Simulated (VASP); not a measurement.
Calculation: PBEsol GGA, VASP's PBE PAW potentials (set 64) (plane waves; VASP 6.6.1).

Gaps are without spin-orbit coupling.

Task: Order these relaxed crystals by band gap, smallest first: PbSe, Cmcm (63); PbI2, P6_3mc (186); BeBr2, Ibam (72); SnF4, I4/mmm (139).

Result: PbSe, Cmcm (63) (0.70 eV), PbI2, P6_3mc (186) (2.16 eV), SnF4, I4/mmm (139) (3.17 eV), BeBr2, Ibam (72) (5.16 eV)
